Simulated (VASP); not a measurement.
```
CELL_PARAMETERS angstrom
      9.17585    -4.80660     0.00041
      9.17585     4.80660     0.00041
      6.65764     0.00000     7.93570
ATOMIC_POSITIONS crystal
  Al 0.42605 0.42333 0.42272
  Al 0.17600 0.17600 0.17600
  Al 0.07400 0.07400 0.07400
  Al 0.32400 0.32400 0.32400
  Al 0.42600 0.42600 0.92600
  Al 0.17600 0.17600 0.67600
  Al 0.07400 0.07400 0.57400
  Al 0.32517 0.31774 0.82638
  Al 0.42600 0.92600 0.42600
  Al 0.17600 0.67600 0.17600
  Al 0.07400 0.57400 0.07400
  Al 0.32400 0.82400 0.32400
  Al 0.42600 0.92600 0.92600
  Al 0.17289 0.67456 0.67656
  Al 0.07262 0.57484 0.57449
  Al 0.32400 0.82400 0.82400
  Al 0.92600 0.42600 0.42600
  Al 0.67600 0.17600 0.17600
  Al 0.57400 0.07400 0.07400
  Al 0.82400 0.32400 0.32400
  Al 0.92600 0.42600 0.92600
  Al 0.67600 0.17600 0.67600
  Al 0.57400 0.07400 0.57400
  Al 0.82400 0.32400 0.82400
  Al 0.92600 0.92600 0.42600
  Al 0.67600 0.67600 0.17600
  Al 0.57400 0.57400 0.07400
  Al 0.82400 0.82400 0.32400
  Al 0.92600 0.92600 0.92600
  Al 0.67600 0.67600 0.67600
  Al 0.57400 0.57400 0.57400
  Al 0.82400 0.82400 0.82400
  O  0.22200 0.02800 0.37500
  O  0.02800 0.37500 0.22200
  O  0.27800 0.47200 0.12500
  O  0.12500 0.27800 0.47200
  O  0.47200 0.12500 0.27800
  O  0.37500 0.22200 0.02800
  O  0.22200 0.02800 0.87500
  O  0.03229 0.36969 0.71765
  O  0.12795 0.27837 0.96640
  O  0.47322 0.12597 0.77688
  O  0.37217 0.22028 0.53353
  O  0.23065 0.52642 0.37224
  O  0.02800 0.87500 0.22200
  O  0.27800 0.97200 0.12500
  O  0.11917 0.78167 0.47168
  O  0.47490 0.62388 0.27191
  O  0.37500 0.72200 0.02800
  O  0.21818 0.53107 0.87337
  O  0.02800 0.87500 0.72200
  O  0.27800 0.97200 0.62500
  O  0.12500 0.77800 0.97200
  O  0.47200 0.62500 0.77800
  O  0.37224 0.72198 0.52988
  O  0.72200 0.02800 0.37500
  O  0.52800 0.37500 0.22200
  O  0.77800 0.47200 0.12500
  O  0.62881 0.27422 0.46570
  O  0.97200 0.12500 0.27800
  O  0.87500 0.22200 0.02800
  O  0.72200 0.02800 0.87500
  O  0.52468 0.38062 0.71746
  O  0.77800 0.47200 0.62500
  O  0.62500 0.27800 0.97200
  O  0.97200 0.12500 0.77800
  O  0.87500 0.22200 0.52800
  O  0.72200 0.52800 0.37500
  O  0.52800 0.87500 0.22200
  O  0.77800 0.97200 0.12500
  O  0.62500 0.77800 0.47200
  O  0.97200 0.62500 0.27800
  O  0.87500 0.72200 0.02800
  O  0.72200 0.52800 0.87500
  O  0.52800 0.87500 0.72200
  O  0.77800 0.97200 0.62500
  O  0.62500 0.77800 0.97200
  O  0.97200 0.62500 0.77800
  O  0.87500 0.72200 0.52800
```
Cell charge +1.

All values below come from PBE GGA, VASP's PBE PAW potentials (set 64) (plane waves; VASP). Settings: PREC = Normal, LREAL = Auto, ISYM = 0, NELECT = 377.0, EDIFF = 1E-5, 400 eV cut-off, 1×1×1 Γ-centred mesh, Gaussian smearing of 0.050 eV, potentials Al O. Starting moments (MAGMOM): 79*0.0380. The cell's moment is fixed (NUPDOWN = 3). This is a quartet, an excited state: the oxygen vacancy at charge +1 has a doublet ground state, with one unpaired electron. The relaxation below is that of the excited state.

The cell is charged, with a uniform compensating background. The supercell is sampled at Γ alone, which is coarse: total energies, pressure and levels can be off, energies of defects by several tenths of an eV.

**Question.** The ions are relaxed. Give the cell that the relaxation ends in.

**Answer.** 
```
CELL_PARAMETERS angstrom
      9.17585    -4.80660     0.00041
      9.17585     4.80660     0.00041
      6.65764     0.00000     7.93570
ATOMIC_POSITIONS crystal
  Al 0.43299 0.42233 0.41504
  Al 0.17548 0.17410 0.17925
  Al 0.07428 0.07319 0.07326
  Al 0.32242 0.32256 0.32246
  Al 0.42729 0.42743 0.92691
  Al 0.17717 0.17662 0.67561
  Al 0.07301 0.07676 0.57313
  Al 0.32746 0.31713 0.83412
  Al 0.42541 0.92616 0.42623
  Al 0.17625 0.67648 0.17581
  Al 0.07336 0.57363 0.07363
  Al 0.32489 0.82054 0.32449
  Al 0.42565 0.92568 0.92634
  Al 0.17026 0.68616 0.67960
  Al 0.06368 0.57968 0.56978
  Al 0.32279 0.82426 0.82387
  Al 0.92564 0.42707 0.42565
  Al 0.67709 0.17617 0.17477
  Al 0.57367 0.07288 0.07448
  Al 0.82426 0.32436 0.32297
  Al 0.92940 0.42501 0.92477
  Al 0.67681 0.17607 0.67526
  Al 0.57391 0.07301 0.57400
  Al 0.82386 0.32433 0.82319
  Al 0.92591 0.92690 0.42516
  Al 0.67674 0.67569 0.17603
  Al 0.57596 0.57446 0.07001
  Al 0.82209 0.82393 0.32371
  Al 0.92598 0.92769 0.92591
  Al 0.67310 0.67673 0.67631
  Al 0.57319 0.57283 0.57361
  Al 0.82306 0.82414 0.82418
  O  0.22075 0.02563 0.37717
  O  0.02877 0.37459 0.22110
  O  0.27702 0.47283 0.12473
  O  0.12468 0.27877 0.47119
  O  0.47111 0.12466 0.27843
  O  0.37422 0.22112 0.03101
  O  0.22134 0.02856 0.87474
  O  0.03354 0.37638 0.71888
  O  0.12723 0.27757 0.97035
  O  0.47052 0.12557 0.77825
  O  0.37521 0.22412 0.52832
  O  0.22272 0.52692 0.37756
  O  0.02928 0.87430 0.22293
  O  0.27907 0.96997 0.12596
  O  0.12824 0.76966 0.47589
  O  0.47242 0.62266 0.27904
  O  0.37536 0.72116 0.02832
  O  0.22280 0.52729 0.87186
  O  0.02528 0.87943 0.72212
  O  0.27887 0.97194 0.62438
  O  0.12474 0.77806 0.97099
  O  0.47100 0.62521 0.77827
  O  0.37339 0.71652 0.53049
  O  0.72087 0.02992 0.37409
  O  0.52894 0.37567 0.21824
  O  0.78003 0.47086 0.12334
  O  0.62445 0.27940 0.47100
  O  0.97188 0.12445 0.27869
  O  0.87624 0.22169 0.02696
  O  0.71997 0.02915 0.87517
  O  0.52565 0.37484 0.72094
  O  0.77787 0.47096 0.62514
  O  0.62529 0.27859 0.97094
  O  0.97153 0.12659 0.77818
  O  0.87437 0.22194 0.52815
  O  0.72144 0.52868 0.37449
  O  0.52815 0.87377 0.22233
  O  0.77850 0.97131 0.12481
  O  0.62321 0.77832 0.47132
  O  0.97183 0.62516 0.27855
  O  0.87559 0.72081 0.02648
  O  0.72429 0.52905 0.87218
  O  0.52809 0.87542 0.72125
  O  0.77916 0.97075 0.62466
  O  0.62552 0.77809 0.97066
  O  0.98008 0.62176 0.77352
  O  0.87045 0.72458 0.52730
```
Cell charge +1. The cell ends with 3.00 μB, on the first 30 sites 0.04 0.01 0.01 0.01 0.01 0.01 0.01 0.04 0.01 0.01 0.01 0.01 0.01 0.02 0.02 0.01 0.01 0.01 0.01 0.01 0.01 0.01 0.01 0.01 0.01 0.01 0.01 0.01 0.01 0.01 μB.

**Question.** How much energy does the relaxation gain?

**Answer.** The energy (σ→0) changes by -10.3 meV/atom, in 14 ionic steps.

The cell is a supercell with a defect, built from Al2O3 (corundum): vac_O, charge +1.
